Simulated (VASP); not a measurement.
VASP runs on Hf$_{2}$Si (space group I4/mcm) share one base input (LDA (Ceperley-Alder, Perdew-Zunger), plane waves, VASP's LDA PAW potentials (set 64)) and change the settings named in each case.

INCAR:
```
SYSTEM = Hf2Si
PREC = Accurate
ENCUT = 300
EDIFF = 1E-6
NELM = 100
ALGO = Normal
LREAL = .FALSE.
LASPH = .TRUE.
ISMEAR = -1
SIGMA = 0.05
LMAXMIX = 6
LWAVE = .FALSE.
LCHARG = .FALSE.
ISIF = 2
```

POSCAR:
```
Hf2Si
1
   -3.2638860000     3.2638860000     2.5737850000
    3.2638860000    -3.2638860000     2.5737850000
    3.2638860000     3.2638860000    -2.5737850000
Hf Si
4 2
Direct
  0.8435100000   0.6564900000   0.5000000000
  0.1564900000   0.3435100000   0.5000000000
  0.6564900000   0.1564900000   0.8129800000
  0.3435100000   0.8435100000   0.1870200000
  0.7500000000   0.7500000000   0.0000000000
  0.2500000000   0.2500000000   0.0000000000
```

**KPOINTS**
```
Automatic
0
Gamma
 6 6 6
```

POTCAR, in this order: Hf_pv Si (LDA.64 set). Program: vasp_std.

```
change                                                                                                                                                              E(σ→0) (eV/atom)  pressure (GPa)  largest force (eV/Å)  −TS (eV)
------------------------------------------------------------------------------------------------------------------------------------------------------------------  ----------------  --------------  --------------------  --------
base run                                                                                                                                                                     -9.9021           -4.93                 0.009   -0.0172
GGA = PS, POTCAR Hf_pv Si (PBE.64 set)                                                                                                                                       -9.7139           -1.41                 0.017   -0.0177
GGA_COMPAT = .FALSE., LNONCOLLINEAR = .TRUE., LSORBIT = .TRUE., MAGMOM = 0.0 0.0 0.0 0.0 0.0 0.0 0.0 0.0 0.0 0.0 0.0 0.0 0.0 0.0 0.0 0.0 0.0 0.0, program vasp_ncl          -10.3679           -5.08                 0.014   -0.0173
KPOINTS 2×2×2 Γ-centred mesh                                                                                                                                                       …               …                     …         …
```

Problem. What belongs in the gaps?

Solution. 
- KPOINTS 2×2×2 Γ-centred mesh, E(σ→0) (eV/atom): -9.8415
- KPOINTS 2×2×2 Γ-centred mesh, pressure (GPa): -5.30
- KPOINTS 2×2×2 Γ-centred mesh, largest force (eV/Å): 0.068
- KPOINTS 2×2×2 Γ-centred mesh, −TS (eV): -0.0454

Energies of different potentials or functionals have different zeros. At this cut-off the stress carries a Pulay error, which pulls relaxed volumes low. Unless said otherwise, spin-orbit coupling is left out, though it shifts the bands of the heavy elements here.

The structure comes from a computed database's Hf2Si entry (I4/mcm); how it stands against other phases isn't given here. The cell was not relaxed at this level, and it may have been scaled.
